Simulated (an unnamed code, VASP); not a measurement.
# SnS (honeycomb SnS, 3 layers, AB) in two plane-wave programs, part 2 of 2

Aim: how closely do two programs agree when they are given the same cell, functional and k mesh? Of the first pair: The structure shown is the start of the unnamed-code relaxation below; VASP solves that cell, so the two are compared at the walk's first step.

VASP 6.6.1 and the unnamed code.

So far: Starting point; the unnamed code: relaxation, PBE with D3(BJ).

### 3. VASP: single point, PBE with D3(BJ), start cell, pair 1

Level of this step: PBE with D3(BJ); plane waves and PAW (S, Sn_d) (VASP).

The same cell, functional, mesh and smearing now go to VASP, with its own data sets.

Lines of VASP's logs that name or quote its potential files are left out.

Input file INCAR:

```
SYSTEM = SnS
PREC = Accurate
ENCUT = 400
EDIFF = 1E-06
NELM = 120
ISMEAR = -1
SIGMA = 0.05
LREAL = .FALSE.
ALGO = Normal
GGA = PE
IVDW = 12
NBANDS = 37
LORBIT = 11
LWAVE = .FALSE.
LCHARG = .FALSE.
ISIF = 2
LDIPOL = .TRUE.
IDIPOL = 3
DIPOL = 0.5 0.5 0.5
LVHAR = .TRUE.
LASPH = .TRUE.
GGA_COMPAT = .FALSE.
EFERMI = MIDGAP
NELMDL = -8
KPAR = 2
```

Input file POSCAR:

```
SnS
1.0
    3.7500000000      0.0000000000      0.0000000000
   -1.8750000000      3.2475950000      0.0000000000
    0.0000000000      0.0000000000     51.7800000000
S Sn
3 3
Direct
    0.6666667180      0.3333334360      0.3997682503
    0.0000000000      0.0000000000      0.4859018926
    0.6666667180      0.3333334360      0.5720355350
    0.3333334360      0.6666668719      0.4279644650
    0.6666667180      0.3333334360      0.5140981074
    0.3333334360      0.6666668719      0.6002317497
```

Input file KPOINTS:

```
Automatic mesh
0
Gamma
9 9 1
0 0 0
```

PAW data sets: S and Sn_d (PBE family, release 64).

Launch:

```
$ mpirun -np 2 vasp_std
```

Numbers of over 12 decimals in the logs are rounded to 6 here.

Log:

```text
[banner, memory and clock lines left out]
running    2 mpi-ranks, on    1 nodes
 distrk:  each k-point on    1 cores,    2 groups
 distr:  one band on    1 cores,    1 groups

 POSCAR found type information on POSCAR S Sn
 POSCAR found :  2 types and       6 ions
 LDA part: xc-table for (Slater+PW92), standard interpolation
|                                                                             |
|           W    W    AA    RRRRR   N    N  II  N    N   GGGG   !!!           |
|           W    W   A  A   R    R  NN   N  II  NN   N  G    G  !!!           |
|           W    W  A    A  R    R  N N  N  II  N N  N  G       !!!           |
|           W WW W  AAAAAA  RRRRR   N  N N  II  N  N N  G  GGG   !            |
|           WW  WW  A    A  R   R   N   NN  II  N   NN  G    G                |
|           W    W  A    A  R    R  N    N  II  N    N   GGGG   !!!           |
|                                                                             |
|     One of the lattice vectors is very long (>50 A), but AMIN is rather     |
|     large. This can spoil convergence since charge sloshing might occur     |
|     along the long lattice vector. If problems with convergence are         |
|     observed, try to decrease AMIN to a smaller value (e.g. 0.01).          |
|     Note: This warning only applies if the self-consistency cycle is        |
|     used.                                                                   |
|                                                                             |

 POSCAR, INCAR and KPOINTS ok, starting setup
 FFT: planning ... GRIDC
 FFT: planning ... GRID_SOFT
 FFT: planning ... GRID
 WAVECAR not read
 entering main loop
       N       E                     dE             d eps       ncg     rms          rms(c)
DAV:   1     0.448775657263E+03    0.44878E+03   -0.23550E+04  1104   0.111E+03
DAV:   2     0.341406908841E+02   -0.41463E+03   -0.40797E+03  1086   0.281E+02
DAV:   3    -0.242441121358E+02   -0.58385E+02   -0.57511E+02  1107   0.124E+02
DAV:   4    -0.267275447779E+02   -0.24834E+01   -0.24721E+01  1018   0.292E+01
DAV:   5    -0.268239181750E+02   -0.96373E-01   -0.96267E-01  1251   0.559E+00
DAV:   6    -0.268265858655E+02   -0.26677E-02   -0.26674E-02  1210   0.925E-01
DAV:   7    -0.268266986046E+02   -0.11274E-03   -0.11274E-03  1400   0.165E-01
DAV:   8    -0.268267016441E+02   -0.30394E-05   -0.30395E-05  1288   0.252E-02    0.109E+01
DAV:   9    -0.260490614132E+02    0.77764E+00   -0.81198E+00  1313   0.178E+01    0.869E+00
DAV:  10    -0.316183623768E+02   -0.55693E+01   -0.73231E+01  1312   0.177E+01    0.993E+00
DAV:  11    -0.253919481283E+02    0.62264E+01   -0.84906E+01  1282   0.145E+01    0.238E+00
DAV:  12    -0.255759265859E+02   -0.18398E+00   -0.28316E+00  1083   0.526E+00    0.126E+00
DAV:  13    -0.255795781901E+02   -0.36516E-02   -0.21600E-01  1120   0.197E+00    0.975E-01
DAV:  14    -0.255583847429E+02    0.21193E-01   -0.83718E-02  1121   0.115E+00    0.653E-01
[...]
DAV:  26    -0.255493463511E+02   -0.27804E-05   -0.13612E-06   751   0.617E-03    0.583E-03
DAV:  27    -0.255493527069E+02   -0.63558E-05   -0.13639E-06   648   0.478E-03    0.281E-03
DAV:  28    -0.255493610590E+02   -0.83521E-05   -0.26873E-06   820   0.576E-03    0.264E-03
DAV:  29    -0.255493675047E+02   -0.64458E-05   -0.95412E-07   631   0.450E-03    0.820E-04
DAV:  30    -0.255493752288E+02   -0.77241E-05   -0.70817E-07   676   0.261E-03    0.184E-03
DAV:  31    -0.255493762815E+02   -0.10527E-05   -0.40682E-07   697   0.264E-03    0.478E-04
DAV:  32    -0.255493774702E+02   -0.11886E-05   -0.57161E-08   576   0.101E-03    0.444E-04
DAV:  33    -0.255493783641E+02   -0.89391E-06   -0.21550E-08   626   0.613E-04
   1 F= -.27060111E+02 E0= -.27057079E+02  d E =-.606316E-02
```

Parts of OUTCAR (step 3):

```text
ion  position               nearest neighbor table
   1  0.667  0.333  0.400-   4 2.61   4 2.61   4 2.61
   2  0.000  0.000  0.486-   5 2.61   5 2.61   5 2.61
   3  0.667  0.333  0.572-   6 2.61   6 2.61   6 2.61   5 3.00
   4  0.333  0.667  0.428-   1 2.61   1 2.61   1 2.61
   5  0.667  0.333  0.514-   2 2.61   2 2.61   2 2.61   3 3.00
   6  0.333  0.667  0.600-   3 2.61   3 2.61   3 2.61

  LATTYP: Found a hexagonal cell.
 ALAT       =     3.7500000000
 C/A-ratio  =    13.8080000000

 Subroutine GETGRP returns: Found  6 space group operations
 (whereof  6 operations were pure point group operations)

The static configuration has the point symmetry C_3v.

 Found     12 irreducible k-points:

   k-points           NKPTS =     12   k-points in BZ     NKDIM =     12   number of bands    NBANDS=     37

   dimension x,y,z NGX =    24 NGY =   24 NGZ =  350
   dimension x,y,z NGXF=    48 NGYF=   48 NGZF=  700

   ENCUT  =  400.0 eV  29.40 Ry    5.42 a.u.   6.12  6.12 84.44*2*pi/ulx,y,z

   NELECT =      60.0000    total number of electrons

 k-points in reciprocal lattice and weights: Automatic mesh
   0.00000000  0.00000000  0.00000000       0.012
   0.11111111 -0.00000000  0.00000000       0.074
   0.22222222 -0.00000000  0.00000000       0.074
   0.33333333 -0.00000000  0.00000000       0.074
   0.44444444 -0.00000000  0.00000000       0.074
   0.11111111  0.11111111  0.00000000       0.074
   0.22222222  0.11111111  0.00000000       0.148
   0.33333333  0.11111111  0.00000000       0.148
   0.44444444  0.11111111  0.00000000       0.074
   0.22222222  0.22222222  0.00000000       0.074
   0.33333333  0.22222222  0.00000000       0.148
   0.33333333  0.33333333  0.00000000       0.025

 dipolmoment           0.000000      0.000000     -0.168264 electrons x Angstroem

 average (electrostatic) potential at core
       1 -93.1796       2 -94.0288       3 -94.7537       4-108.6466       5-109.4706
       6-110.0385

 E-fermi :  -1.9871

 k-point     1 :       0.0000    0.0000    0.0000
  band No.  band energies     occupation
    ...
     26      -4.1217      2.00000
     27      -3.5679      2.00000
     28      -3.2475      2.00000
     29      -3.2475      2.00000
     30      -2.2122      1.97804
     31      -1.5106      0.00015
     32      -0.2020      0.00000
     33       0.6137      0.00000
     34       1.0235      0.00000
     35       1.1883      0.00000
    ...

 k-point     2 :       0.1111   -0.0000    0.0000
  band No.  band energies     occupation
    ...
     26      -4.2702      2.00000
     27      -3.9244      2.00000
     28      -3.3949      2.00000
     29      -3.3154      2.00000
     30      -2.1089      1.83891
     31      -1.0361      0.00000
     32       0.0726      0.00000
     33       0.7463      0.00000
     34       0.8851      0.00000
     35       1.2183      0.00000
    ...

 k-point     3 :       0.2222   -0.0000    0.0000
  band No.  band energies     occupation
    ...
     26      -4.7835      2.00000
     27      -4.6076      2.00000
     28      -3.7302      2.00000
     29      -3.1437      2.00000
     30      -2.2841      1.99474
     31      -1.1441      0.00000
     32      -0.3463      0.00000
     33       0.4147      0.00000
     34       0.6233      0.00000
     35       1.2843      0.00000
    ...

 Edisp (eV)   -1.51073

  Total       0.12109     0.12109     2.56253     0.00000    -0.00000     0.00000
  in kB       0.30764     0.30764     6.51065     0.00000    -0.00000     0.00000
  external pressure =        2.38 kB  Pullay stress =        0.00 kB

  energy-cutoff  :      400.00
  volume of cell :      630.60
      direct lattice vectors                 reciprocal lattice vectors
     3.750000000  0.000000000  0.000000000     0.266666667  0.153960084  0.000000000
    -1.875000000  3.247595000  0.000000000     0.000000000  0.307920169  0.000000000
     0.000000000  0.000000000 51.780000000     0.000000000  0.000000000  0.019312476

 POSITION                                       TOTAL-FORCE (eV/Angst)
 -----------------------------------------------------------------------------------
      1.87500      1.08253     20.70000         0.000000     -0.000000      0.074745
      0.00000      0.00000     25.16000        -0.000000      0.000000     -0.223877
      1.87500      1.08253     29.62000        -0.000000      0.000000      0.153575
      0.00000      2.16506     22.16000         0.000000     -0.000000     -0.019963
      1.87500      1.08253     26.62000        -0.000000     -0.000000     -0.477786
      0.00000      2.16506     31.08000         0.000000     -0.000000      0.493307
 -----------------------------------------------------------------------------------
    total drift:                                0.000001     -0.001254     -0.000200

  FREE ENERGIE OF THE ION-ELECTRON SYSTEM (eV)
  ---------------------------------------------------
  free  energy   TOTEN  =       -27.0601110640 eV

  energy  without entropy=      -27.0540479079  energy(sigma->0) =      -27.05707949

 vacuum level on the upper side and lower side of the slab         1.385         3.885

 total charge
# of ion       s       p       d       tot
------------------------------------------
    1        1.364   2.314   0.000   3.678
    2        1.368   2.312   0.000   3.680
    3        1.377   2.315   0.000   3.692
    4        1.307   0.846   9.999  12.152
    5        1.312   0.852  10.004  12.167
    6        1.306   0.853   9.997  12.156
--------------------------------------------------
tot          8.035   9.493  29.999  47.527

[... 3 further parts left out ...]
```

### 4. Side by side

Known differences besides the potentials themselves: the unnamed code cuts the interaction across the vacuum, VASP repeats the sheet with a dipole correction (LDIPOL); the cutoff is 420 eV in the unnamed code and 400 eV in VASP. Total energies have different zeros and are not compared.

Forces (eV/Å; atoms numbered as in POSCAR):

```
atom       unnamed x, y, z          VASP x, y, z
  S1   0.000, 0.000, 0.091   0.000, 0.000, 0.075
  S2  0.000, 0.000, -0.214  0.000, 0.000, -0.224
  S3   0.000, 0.000, 0.166   0.000, 0.000, 0.154
 Sn4  0.000, 0.000, -0.034  0.000, 0.000, -0.020
 Sn5  0.000, 0.000, -0.484  0.000, 0.000, -0.478
 Sn6   0.000, 0.000, 0.474   0.000, 0.000, 0.493
```

The forces differ by 7.8 meV/Å r.m.s., which is 4.5 % of the r.m.s. force of 0.175 eV/Å (both taken over all components). Where the cell holds vacuum, a pressure given here is an average over it and none of the material.

### 5. The unnamed code: relaxation, PBE with D3(BJ)

This run makes the geometry at which the two programs are then compared.

The structure compared here is the end of the unnamed-code relaxation.

This is the run of step 2 again, met here at its other cell.

### 6. VASP: single point, PBE with D3(BJ), relaxed cell, pair 2

The same cell, functional, mesh and smearing now go to VASP, with its own data sets.

INCAR is that of step 3.

Input file POSCAR:

```
SnS
1.0
    3.7407613627      0.0000000000      0.0000000000
   -1.8703806813      3.2395943696      0.0000000000
    0.0000000000      0.0000000000     51.7800000017
S Sn
3 3
Direct
    0.6666666667      0.3333333333      0.3954846823
    0.0000000000      0.0000000000      0.4808375358
    0.6666666667      0.3333333333      0.5811773800
    0.3333333333      0.6666666667      0.4235931425
    0.6666666667      0.3333333333      0.5093111917
    0.3333333333      0.6666666667      0.6095960678
```

KPOINTS is that of step 3.

Launch:

```
$ mpirun -np 2 vasp_std
```

Log:

```text
[banner, memory and clock lines left out]
running    2 mpi-ranks, on    1 nodes
[...]
LDA part: xc-table for (Slater+PW92), standard interpolation
 [... a notice as in an earlier step ...]

 POSCAR, INCAR and KPOINTS ok, starting setup
[...]
entering main loop
       N       E                     dE             d eps       ncg     rms          rms(c)
DAV:   1     0.450719768344E+03    0.45072E+03   -0.23301E+04  1112   0.111E+03
DAV:   2     0.326348466077E+02   -0.41808E+03   -0.41166E+03  1123   0.283E+02
DAV:   3    -0.246295675446E+02   -0.57264E+02   -0.56643E+02  1094   0.124E+02
DAV:   4    -0.269732559280E+02   -0.23437E+01   -0.23343E+01  1066   0.291E+01
[...]
DAV:  28    -0.257965403753E+02   -0.15232E-05   -0.82941E-08   626   0.120E-03    0.124E-03
DAV:  29    -0.257965421129E+02   -0.17376E-05   -0.65740E-08   612   0.100E-03    0.806E-04
DAV:  30    -0.257965430698E+02   -0.95688E-06   -0.93009E-08   625   0.119E-03
   1 F= -.27230422E+02 E0= -.27227730E+02  d E =-.538415E-02
```

OUTCAR, selected parts (step 6):

```text
 Edisp (eV)   -1.43388

  Total      -0.10182    -0.10182    -0.00854    -0.00000     0.00000     0.00000
  in kB      -0.25998    -0.25998    -0.02182    -0.00000     0.00000     0.00000
  external pressure =       -0.18 kB  Pullay stress =        0.00 kB

 POSITION                                       TOTAL-FORCE (eV/Angst)
 -----------------------------------------------------------------------------------
      1.87038      1.07986     20.47820         0.000000     -0.000000     -0.005055
      0.00000      0.00000     24.89777         0.000000     -0.000000     -0.004494
      1.87038      1.07986     30.09336        -0.000000      0.000000     -0.014701
     -0.00000      2.15973     21.93365         0.000000     -0.000000      0.003083
      1.87038      1.07986     26.37213         0.000000     -0.000000      0.008480
     -0.00000      2.15973     31.56488        -0.000000      0.000000      0.012688
 -----------------------------------------------------------------------------------
    total drift:                                0.000001      0.000001     -0.003450

  FREE ENERGIE OF THE ION-ELECTRON SYSTEM (eV)
  ---------------------------------------------------
  free  energy   TOTEN  =       -27.2304217664 eV

  energy  without entropy=      -27.2250376119  energy(sigma->0) =      -27.22772969

[... 1 part as in an earlier step ...]

[... 2 further parts left out ...]
[key lines of the parts left out:]
E-fermi :  -2.0266
```

### 7. Comparison

The two programs side by side:

```
              quantity  unnamed  VASP  difference
gap on the k mesh (eV)   0.264  0.272      -0.008
```

The largest component of a force difference here is 17 meV/Å. A gap on the mesh is an upper bound, since the band edges may lie between its points. Where the cell holds vacuum, a pressure given here is an average over it and none of the material.

### 8. Summary of results

| Property | Result |
| --- | --- |
| r.m.s. force difference (single point, PBE with D3(BJ), start cell, pair 1) | 7.8 meV/Å |
| difference in gap on the k mesh (single point, PBE with D3(BJ), relaxed cell, pair 2) | -0.0082 eV |
| r.m.s. force difference (single point, PBE with D3(BJ), relaxed cell, pair 2) | 8.7 meV/Å |

The r.m.s. force difference is 8.7 meV/Å (single point, PBE with D3(BJ), relaxed cell, pair 2), within the 12 meV/Å picked in this series as the mark of a large difference. How closely two codes agree says nothing of how well the functional describes the real material.

[Lines on the potential files, build, host, timing and source positions are cut from VASP's logs without a mark.]

[Logs are printed without paths, hosts, clocks, repeated set-up lines and the standing remarks that a program may print on its own settings, such as how far it seeks lower states.]

[Hosts, paths, dates, database ids (printed as entryN), source tags and the programs' standing remarks are cut or masked in the printed files.]

[VASP runs that did not converge can be left out without a line of their own.]
